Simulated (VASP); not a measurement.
# PdS2 (Pmmn) in VASP: single point with PBEsol

Aim: the single point of PdS2 with PBEsol.

Everything below comes from runs of VASP 6.6.1. Logs are shortened: lines on timing, memory, paths and dates and some standing lists are left out, and cuts for length are marked.

## Step 1: The cell of the first run

The structure is orthorhombic, space group Pmmn (No. 59). The conventional cell has a = 3.686 Å, b = 3.686 Å, c = 7.520 Å, α = 90.00°, β = 90.00°, γ = 90.00°. Within 3.4 Å of S (site symmetry mm2) lie 8 S at 2.61 to 3.39 Å and 4 Pd at 3.01 to 3.12 Å. S (site symmetry mm2) has 5 Pd at 2.29 to 2.63 Å within 3.0 Å. Pd (site symmetry mm2) has 9 S at 2.29 to 3.12 Å within 3.2 Å.

## Step 2: Single point, PBEsol, non-collinear spin, typed start, spin-orbit coupling

File INCAR:

```
SYSTEM = PdS2
  PREC = Accurate
  ENCUT = 520
  EDIFF = 1E-7
  ISMEAR = 1
  SIGMA = 0.0111
  LREAL = .False.
  LASPH = .True.
  NELM = 150
  ALGO = Normal
  ISIF = 2
  LWAVE = .False.
  LCHARG = .True.
  MAGMOM = 0 0 0 0 0 0 0 0 0 0 0 0 1 0 0 1 0 0
  LORBIT = 11
  LSORBIT = .True.
  GGA_COMPAT = .False.
  LORBMOM = .True.
  LMAXMIX = 4
  GGA = PS
  LVHAR = .True.
  NBANDS = 60
```

File KPOINTS:

```
regular mesh
0
Gamma
  5 5 3
  0 0 0
```

File POSCAR:

```
PdS2
1.0
    3.6857971900      0.0000000000      0.0000000000
    0.0000000000      3.6857971900      0.0000000000
    0.0000000000      0.0000000000      7.5199280500
S Pd
4 2
Direct
    0.0000000000      0.0000000000     -0.0085114495
    0.5000000000      0.5000000000      0.0085114495
    0.5000000000      0.0000000000      0.6294616660
    0.0000000000      0.5000000000      0.3705383340
    0.5000000000      0.0000000000      0.3254498308
    0.0000000000      0.5000000000      0.6745501692
```

Potentials or basis: VASP PAW PBE potentials, release 64 (S, Pd).

Started as:

```
$ cat potpaw_PBE.64/S/POTCAR potpaw_PBE.64/Pd/POTCAR > POTCAR
$ mpirun -np 1 vasp_ncl > vasp.out
```

OUTCAR:

```text
SYSTEM = PdS2
   PREC = Accurate
   ENCUT = 520
   EDIFF = 1E-7
   ISMEAR = 1
   LREAL = .False.
   LASPH = .True.
   NELM = 150
   ISIF = 2
   LORBIT = 11
   LSORBIT = .True.
   GGA = PS

 ion  position               nearest neighbor table
   1  0.000  0.000  0.991-   2 2.61   2 2.61   2 2.61   2 2.61   6 3.01   6 3.01   5 3.12   5 3.12

   2  0.500  0.500  0.009-   1 2.61   1 2.61   1 2.61   1 2.61   5 3.01   5 3.01   6 3.12   6 3.12

   3  0.500  0.000  0.629-   5 2.29   6 2.63   6 2.63   6 2.63   6 2.63
   4  0.000  0.500  0.371-   6 2.29   5 2.63   5 2.63   5 2.63   5 2.63
   5  0.500  0.000  0.325-   3 2.29   4 2.63   4 2.63   4 2.63   4 2.63   2 3.01   2 3.01   1 3.12
                             1 3.12
   6  0.000  0.500  0.675-   4 2.29   3 2.63   3 2.63   3 2.63   3 2.63   1 3.01   1 3.01   2 3.12
                             2 3.12

  LATTYP: Found a simple tetragonal cell.
 ALAT       =     3.6857971900
 C/A-ratio  =     2.0402446641

  Lattice vectors:

 A1 = (   3.6857971900,   0.0000000000,   0.0000000000)
 A2 = (   0.0000000000,   3.6857971900,   0.0000000000)
 A3 = (   0.0000000000,   0.0000000000,   7.5199280500)

Analysis of symmetry for initial positions (statically):
=====================================================================
 Subroutine PRICEL returns:
 Original cell was already a primitive cell.

 Routine SETGRP: Setting up the symmetry group for a
 simple tetragonal supercell.

 Subroutine GETGRP returns: Found  8 space group operations
 (whereof  4 operations were pure point group operations)
 out of a pool of 16 trial point group operations.

The static configuration has the point symmetry C_2v.
 The point group associated with its full space group is D_2h.

Analysis of symmetry for dynamics (positions and initial velocities):
=====================================================================
 Subroutine PRICEL returns:
 Original cell was already a primitive cell.

 Routine SETGRP: Setting up the symmetry group for a
 simple tetragonal supercell.

 Subroutine GETGRP returns: Found  8 space group operations
 (whereof  4 operations were pure point group operations)
 out of a pool of 16 trial point group operations.

The dynamic configuration has the point symmetry C_2v.
 The point group associated with its full space group is D_2h.

Analysis of structural, dynamic, and magnetic symmetry:
=====================================================================
 Subroutine PRICEL returns:
 Original cell was already a primitive cell.

 Routine SETGRP: Setting up the symmetry group for a
 simple tetragonal supercell.
[... 1629 lines left out ...]
 ----------------------------------------
  1        -0.000   0.000  -0.000
  2        -0.000   0.000  -0.000
  3         0.000   0.000   0.000
  4         0.000   0.000   0.000
  5         0.000  -0.002  -0.002
  6         0.000  -0.002  -0.002
 ----------------------------------------
            0.000  -0.003  -0.003

 orbital moment (y)

 # of ion     p       d       tot
 ----------------------------------------
  1         0.000   0.000   0.000
  2         0.000   0.000   0.000
  3         0.000   0.000   0.000
  4         0.000   0.000   0.000
  5         0.000  -0.000  -0.000
  6         0.000  -0.000  -0.000
 ----------------------------------------
            0.000  -0.000  -0.000

 orbital moment (z)

 # of ion     p       d       tot
 ----------------------------------------
  1         0.000   0.000   0.000
  2         0.000   0.000   0.000
  3         0.000   0.000   0.000
  4         0.000   0.000   0.000
  5        -0.000   0.000  -0.000
  6        -0.000   0.000  -0.000
 ----------------------------------------
           -0.000   0.000  -0.000

 Spin-Orbit-Coupling matrix elements

 Ion:    1  E_soc:     -0.0024766
 l=   1
     0.0000000    -0.0004751    -0.0003046
    -0.0004751     0.0000000    -0.0004585
    -0.0003046    -0.0004585     0.0000000
 l=   2
     0.0000000     0.0000000     0.0000000     0.0000000     0.0000000
     0.0000000     0.0000000     0.0000000     0.0000000     0.0000000
     0.0000000     0.0000000     0.0000000     0.0000000     0.0000000
     0.0000000     0.0000000     0.0000000     0.0000000     0.0000000
     0.0000000     0.0000000     0.0000000     0.0000000     0.0000000
 l=   3
     0.0000000     0.0000000     0.0000000     0.0000000     0.0000000     0.0000000     0.0000000
     0.0000000     0.0000000     0.0000000     0.0000000     0.0000000     0.0000000     0.0000000
     0.0000000     0.0000000     0.0000000     0.0000000     0.0000000     0.0000000     0.0000000
     0.0000000     0.0000000     0.0000000     0.0000000     0.0000000     0.0000000     0.0000000
[... 89 lines left out ...]
 l=   2
     0.0000000    -0.0027596     0.0000000    -0.0027242    -0.0095380
    -0.0027596     0.0000000    -0.0088324    -0.0013554    -0.0012799
     0.0000000    -0.0088324     0.0000000    -0.0083147     0.0000000
    -0.0027242    -0.0013554    -0.0083147     0.0000000    -0.0013218
    -0.0095380    -0.0012799     0.0000000    -0.0013218     0.0000000
 l=   3
     0.0000000     0.0000000     0.0000000     0.0000000     0.0000000     0.0000000     0.0000000
     0.0000000     0.0000000     0.0000000     0.0000000     0.0000000     0.0000000     0.0000000
     0.0000000     0.0000000     0.0000000     0.0000000     0.0000000     0.0000000     0.0000000
     0.0000000     0.0000000     0.0000000     0.0000000     0.0000000     0.0000000     0.0000000
     0.0000000     0.0000000     0.0000000     0.0000000     0.0000000     0.0000000     0.0000000
     0.0000000     0.0000000     0.0000000     0.0000000     0.0000000     0.0000000     0.0000000
     0.0000000     0.0000000     0.0000000     0.0000000     0.0000000     0.0000000     0.0000000

 total charge

# of ion       s       p       d       tot
------------------------------------------
    1        1.420   2.065   0.000   3.486
    2        1.420   2.065   0.000   3.486
    3        1.377   2.163   0.000   3.540
    4        1.377   2.163   0.000   3.540
    5        0.389   0.399   8.487   9.275
    6        0.389   0.399   8.487   9.275
--------------------------------------------------
tot          6.373   9.254  16.974  32.601

 magnetization (x)

# of ion       s       p       d       tot
------------------------------------------
    1       -0.001  -0.029   0.000  -0.030
    2       -0.001  -0.029   0.000  -0.030
    3        0.000  -0.010   0.000  -0.010
    4        0.000  -0.010   0.000  -0.010
    5        0.000   0.000  -0.014  -0.013
    6        0.000   0.000  -0.014  -0.013
--------------------------------------------------
tot         -0.001  -0.078  -0.027  -0.105

 magnetization (y)

# of ion       s       p       d       tot
------------------------------------------
    1        0.000   0.000   0.000   0.000
    2        0.000   0.000   0.000   0.000
    3        0.000   0.000   0.000   0.000
    4        0.000   0.000   0.000   0.000
    5        0.000   0.000   0.000   0.000
    6        0.000   0.000   0.000   0.000
--------------------------------------------------
tot          0.000   0.000   0.000   0.000

 magnetization (z)

# of ion       s       p       d       tot
------------------------------------------
    1        0.000   0.000   0.000   0.000
    2        0.000   0.000   0.000   0.000
    3        0.000   0.000   0.000   0.000
    4        0.000   0.000   0.000   0.000
    5        0.000   0.000   0.000   0.000
    6        0.000   0.000   0.000   0.000
--------------------------------------------------
tot          0.000   0.000   0.000   0.000
```

stdout:

```text
POSCAR found type information on POSCAR S Pd
 POSCAR found :  2 types and       6 ions
 scaLAPACK will be used
 -----------------------------------------------------------------------------
|                                                                             |
|                                                                             |
|     You enforced a specific xc type in the INCAR file but a different       |
|     I HOPE YOU KNOW WHAT YOU ARE DOING!                                     |
|                                                                             |
 -----------------------------------------------------------------------------

 LDA part: xc-table for (Slater+PW92), standard interpolation
 POSCAR, INCAR and KPOINTS ok, starting setup
 FFT: planning ... GRIDC
 FFT: planning ... GRID_SOFT
 FFT: planning ... GRID
 WAVECAR not read
 entering main loop
```

Wall time 3.5 min (1 thread of Intel Xeon 6975P-C (Granite Rapids), shared host); peak memory 0.5 GiB.

What came out:

```yaml
Free_energy: -28.2518 eV
Pressure: -7.5 GPa
Largest_force: 0.030 eV/Å
Net_moment: 0.14 μB per cell
Valence_electrons_inside_the_program's_atomic_spheres: S 3.49, 3.54 (each value once); Pd 9.28
```

Forces in eV/Å, atoms in the order of the input:
```
S    0.000  0.000  0.003
S    0.000  0.000 -0.003
S    0.000  0.000 -0.003
S    0.000  0.000  0.003
Pd   0.000  0.000 -0.030
Pd   0.000  0.000  0.030
```

Stress tensor (GPa, compression positive):
```
-11.15   0.00   0.00
  0.00 -12.18   0.00
  0.00   0.00   0.80
```

Moments on the atoms (μB; x, y, z):
```
S   -0.03  0.00  0.00
S   -0.03  0.00  0.00
S   -0.01  0.00  0.00
S   -0.01  0.00  0.00
Pd  -0.01  0.00  0.00
Pd  -0.01  0.00  0.00
```

Caveat: the stress differs along the axes, from -12 to 1 GPa; the PAW data sets were made with another functional, which shifts forces and pressure a little.
